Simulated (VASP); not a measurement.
These are AM05 GGA, VASP's PBE PAW potentials (set 64) (plane waves; VASP 6.6.1) values and carry that method's errors.

The input files of a VASP run:

POSCAR:
```
ZrS2
1.0
  1.7830135705  -3.0882701160   0.0000000000
  1.7830135705   3.0882701160   0.0000000000
  0.0000000000   0.0000000000   7.0720225681
Zr S
1 2
Direct
  0.0000000000   0.0000000000   0.0000000000
  0.3333330000   0.6666670000   0.1999832652
  0.6666670000   0.3333330000   0.8000167348
```

File KPOINTS:
```
Automatic mesh
0
Gamma
7 7 3
0 0 0
```

### INCAR
```
! general
SYSTEM   =  ZrS2
PREC     =  Accurate
ENCUT    =  520
LREAL    =  .FALSE.
LASPH    =  .TRUE.

! electronic loop
EDIFF    =  1E-7
NELM     =  100
ALGO     =  Normal
LMAXMIX  =  4

! smearing
ISMEAR   =  0
SIGMA    =  0.05

! functional
GGA      =  AM

! ions
IBRION   =  2
NSW      =  30
ISIF     =  4
EDIFFG   =  -0.01

! output
LWAVE    =  .FALSE.
LCHARG   =  .FALSE.
```

POTCAR, in this order: Zr_sv S (PBE.64 set). Program: vasp_std.

The run wrote:

File OSZICAR:
```
       N       E                     dE             d eps       ncg     rms          rms(c)
DAV:   1     0.189051340658E+03    0.18905E+03   -0.12030E+04   640   0.136E+03
DAV:   2    -0.120552504551E+02   -0.20111E+03   -0.19895E+03   848   0.318E+02
DAV:   3    -0.230257610485E+02   -0.10971E+02   -0.10952E+02  1080   0.718E+01
DAV:   4    -0.235511920361E+02   -0.52543E+00   -0.52528E+00   968   0.115E+01
DAV:   5    -0.235599446194E+02   -0.87526E-02   -0.87525E-02  1024   0.156E+00    0.203E+01
DAV:   6    -0.218407190226E+02    0.17192E+01   -0.64079E+00   760   0.153E+01    0.961E+00
DAV:   7    -0.217503089158E+02    0.90410E-01   -0.78095E-01  1008   0.513E+00    0.337E+00
DAV:   8    -0.217537724157E+02   -0.34635E-02   -0.65251E-02   872   0.185E+00    0.842E-01
DAV:   9    -0.217540424947E+02   -0.27008E-03   -0.72005E-03   968   0.665E-01    0.370E-01
DAV:  10    -0.217545688011E+02   -0.52631E-03   -0.21494E-03   808   0.324E-01    0.134E-01
DAV:  11    -0.217546583679E+02   -0.89567E-04   -0.16349E-04   912   0.999E-02    0.504E-02
DAV:  12    -0.217548397723E+02   -0.18140E-03   -0.27606E-04   720   0.104E-01    0.258E-02
DAV:  13    -0.217548392333E+02    0.53896E-06   -0.34346E-06   952   0.120E-02    0.143E-02
DAV:  14    -0.217548466397E+02   -0.74064E-05   -0.87147E-06   896   0.191E-02    0.702E-03
DAV:  15    -0.217548465820E+02    0.57690E-07   -0.17258E-06   808   0.698E-03    0.118E-03
DAV:  16    -0.217548466414E+02   -0.59412E-07   -0.11088E-07   672   0.202E-03
   1 F= -.21754847E+02 E0= -.21754847E+02  d E =-.217548E+02
       N       E                     dE             d eps       ncg     rms          rms(c)
DAV:   1    -0.218054872597E+02   -0.50641E-01   -0.43649E+00   640   0.116E+01    0.156E+00
DAV:   2    -0.218054669589E+02    0.20301E-04   -0.18523E-01   704   0.277E+00    0.752E-01
DAV:   3    -0.218038079830E+02    0.16590E-02   -0.72409E-03   976   0.550E-01    0.488E-01
DAV:   4    -0.218033593267E+02    0.44866E-03   -0.38736E-03   728   0.391E-01    0.802E-02
DAV:   5    -0.218033275555E+02    0.31771E-04   -0.34264E-04   824   0.124E-01    0.537E-02
DAV:   6    -0.218033353023E+02   -0.77469E-05   -0.11404E-04   816   0.652E-02    0.213E-02
DAV:   7    -0.218033352321E+02    0.70201E-07   -0.21779E-05   816   0.294E-02    0.545E-03
DAV:   8    -0.218033383035E+02   -0.30713E-05   -0.21788E-06   744   0.103E-02    0.233E-03
DAV:   9    -0.218033394701E+02   -0.11666E-05   -0.11246E-06   832   0.714E-03    0.164E-03
DAV:  10    -0.218033395666E+02   -0.96549E-07   -0.55840E-08   696   0.169E-03
   2 F= -.21803340E+02 E0= -.21803340E+02  d E =-.484929E-01
       N       E                     dE             d eps       ncg     rms          rms(c)
DAV:   1    -0.218209847669E+02   -0.17645E-01   -0.49116E+00   640   0.122E+01    0.161E+00
DAV:   2    -0.218213339113E+02   -0.34914E-03   -0.21253E-01   704   0.295E+00    0.759E-01
DAV:   3    -0.218195672125E+02    0.17667E-02   -0.78073E-03   960   0.578E-01    0.493E-01
DAV:   4    -0.218190520217E+02    0.51519E-03   -0.43124E-03   728   0.410E-01    0.871E-02
DAV:   5    -0.218190176728E+02    0.34349E-04   -0.39267E-04   800   0.130E-01    0.561E-02
DAV:   6    -0.218190247832E+02   -0.71104E-05   -0.12135E-04   792   0.670E-02    0.237E-02
DAV:   7    -0.218190248504E+02   -0.67195E-07   -0.25601E-05   784   0.316E-02    0.531E-03
DAV:   8    -0.218190278935E+02   -0.30431E-05   -0.22866E-06   704   0.107E-02    0.207E-03
DAV:   9    -0.218190288988E+02   -0.10053E-05   -0.97433E-07   840   0.664E-03    0.153E-03
DAV:  10    -0.218190289884E+02   -0.89648E-07   -0.48134E-08   568   0.159E-03
   3 F= -.21819029E+02 E0= -.21819029E+02  d E =-.641823E-01
       N       E                     dE             d eps       ncg     rms          rms(c)
DAV:   1    -0.218887113006E+02   -0.69682E-01   -0.30391E+00   640   0.137E+01    0.143E+00
DAV:   2    -0.218408248954E+02    0.47886E-01   -0.18512E-01   768   0.291E+00    0.709E-01
DAV:   3    -0.218329572727E+02    0.78676E-02   -0.18134E-02   864   0.893E-01    0.305E-01
DAV:   4    -0.218309463004E+02    0.20110E-02   -0.49014E-03   864   0.502E-01    0.109E-01
DAV:   5    -0.218308711316E+02    0.75169E-04   -0.71430E-04   856   0.167E-01    0.496E-02
DAV:   6    -0.218309344967E+02   -0.63365E-04   -0.93871E-05   784   0.654E-02    0.222E-02
DAV:   7    -0.218309641396E+02   -0.29643E-04   -0.40483E-05   680   0.416E-02    0.101E-02
DAV:   8    -0.218309717072E+02   -0.75676E-05   -0.52145E-06   856   0.166E-02    0.539E-03
DAV:   9    -0.218309733259E+02   -0.16187E-05   -0.37692E-06   680   0.110E-02    0.163E-03
DAV:  10    -0.218309734321E+02   -0.10621E-06   -0.23976E-07   800   0.313E-03    0.124E-03
DAV:  11    -0.218309734510E+02   -0.18865E-07   -0.50660E-08   440   0.155E-03
   4 F= -.21830973E+02 E0= -.21830973E+02  d E =-.119445E-01
       N       E                     dE             d eps       ncg     rms          rms(c)
DAV:   1    -0.218648147461E+02   -0.33841E-01   -0.16472E+00   640   0.101E+01    0.105E+00
DAV:   2    -0.218390224226E+02    0.25792E-01   -0.98816E-02   760   0.214E+00    0.520E-01
DAV:   3    -0.218347346400E+02    0.42878E-02   -0.10045E-02   872   0.653E-01    0.224E-01
DAV:   4    -0.218336704500E+02    0.10642E-02   -0.26523E-03   880   0.366E-01    0.784E-02
DAV:   5    -0.218336312010E+02    0.39249E-04   -0.38128E-04   880   0.121E-01    0.363E-02
DAV:   6    -0.218336657893E+02   -0.34588E-04   -0.51063E-05   776   0.483E-02    0.162E-02
DAV:   7    -0.218336810312E+02   -0.15242E-04   -0.20856E-05   680   0.302E-02    0.730E-03
DAV:   8    -0.218336850563E+02   -0.40251E-05   -0.27950E-06   856   0.121E-02    0.393E-03
DAV:   9    -0.218336859093E+02   -0.85302E-06   -0.19701E-06   688   0.800E-03    0.116E-03
DAV:  10    -0.218336859673E+02   -0.57972E-07   -0.12350E-07   680   0.229E-03
   5 F= -.21833686E+02 E0= -.21833686E+02  d E =-.146570E-01
       N       E                     dE             d eps       ncg     rms          rms(c)
DAV:   1    -0.218337609403E+02   -0.75031E-04   -0.37320E-03   640   0.480E-01    0.511E-02
DAV:   2    -0.218337024254E+02    0.58515E-04   -0.22802E-04   768   0.102E-01    0.248E-02
DAV:   3    -0.218336926182E+02    0.98073E-05   -0.22036E-05   856   0.306E-02    0.108E-02
DAV:   4    -0.218336900288E+02    0.25893E-05   -0.64068E-06   880   0.176E-02    0.352E-03
DAV:   5    -0.218336899816E+02    0.47217E-07   -0.79494E-07   776   0.554E-03
   6 F= -.21833690E+02 E0= -.21833690E+02  d E =-.146610E-01
       N       E                     dE             d eps       ncg     rms          rms(c)
DAV:   1    -0.218337009705E+02   -0.10942E-04   -0.18329E-03   640   0.240E-01    0.335E-02
DAV:   2    -0.218337012858E+02   -0.31528E-06   -0.80877E-05   704   0.578E-02    0.146E-02
DAV:   3    -0.218337006707E+02    0.61510E-06   -0.28133E-06   984   0.111E-02    0.937E-03
DAV:   4    -0.218337005033E+02    0.16742E-06   -0.20628E-06   696   0.878E-03    0.180E-03
DAV:   5    -0.218337004778E+02    0.25495E-07   -0.15557E-07   440   0.268E-03
   7 F= -.21833700E+02 E0= -.21833700E+02  d E =-.104962E-04
```

**OUTCAR**
```
------------------------ aborting loop because EDIFF is reached ----------------------------------------
  FORCE on cell =-STRESS in cart. coord.  units (eV):
  Direction    XX          YY          ZZ          XY          YZ          ZX
  --------------------------------------------------------------------------------------
  Total        0.0481836      0.0481836      0.0482839      0.0000000      0.0000000      0.0000000
  in kB        0.9912116      0.9912116      0.9932753      0.0000000      0.0000000      0.0000000
  external PRESSURE =       0.9918995 kB  Pullay stress =       0.0000000 kB
  volume of cell :       77.88
      direct lattice vectors                 reciprocal lattice vectors
     1.818986440 -3.150576960  0.000000000     0.274878355 -0.158701091 -0.000000000
     1.818986440  3.150576960 -0.000000000     0.274878355  0.158701091 -0.000000000
     0.000000000 -0.000000000  6.795071193    -0.000000000  0.000000000  0.147165493
 POSITION                                       TOTAL-FORCE (eV/Angst)
 -----------------------------------------------------------------------------------
      3.63797     -0.00000      0.00000        -0.000000     -0.000000      0.000000
      1.81899      1.05019      1.44530        -0.000000      0.000000     -0.002376
      1.81899     -1.05019      5.34977         0.000000     -0.000000      0.002376
 -----------------------------------------------------------------------------------
    total drift:                                0.000000      0.000000     -0.000000
  FREE ENERGIE OF THE ION-ELECTRON SYSTEM (eV)
  ---------------------------------------------------
  free  energy   TOTEN  =       -21.8337004778 eV

  energy  without entropy=      -21.8337004778  energy(sigma->0) =      -21.83370048

 reached required accuracy - stopping structural energy minimisation
```
(Selected blocks of OUTCAR.)

CONTCAR:
```
ZrS2
   1.00000000000000
     1.8189864397773590   -3.1505769603276650    0.0000000000000000
     1.8189864397773590    3.1505769603276650   -0.0000000000000000
     0.0000000000000000   -0.0000000000000000    6.7950711925319069
  Zr              S
     1     2
Direct
     1.0000000000000000    1.0000000000000000    0.0000000000000000
     0.3333330000000032    0.6666669999999968    0.2126988072756122
     0.6666669999999968    0.3333330000000032    0.7873011927243878
```

Without a dispersion term in the relaxation, distances and binding between the weakly bound layers, chains or molecules are unreliable, and so is what depends on them.

The compound is ZrS2 in the 1T layered structure. This cell is one point of a volume scan, at 0.94 of the reference volume. Symmetry was kept, so distortions that lower it aren't found.
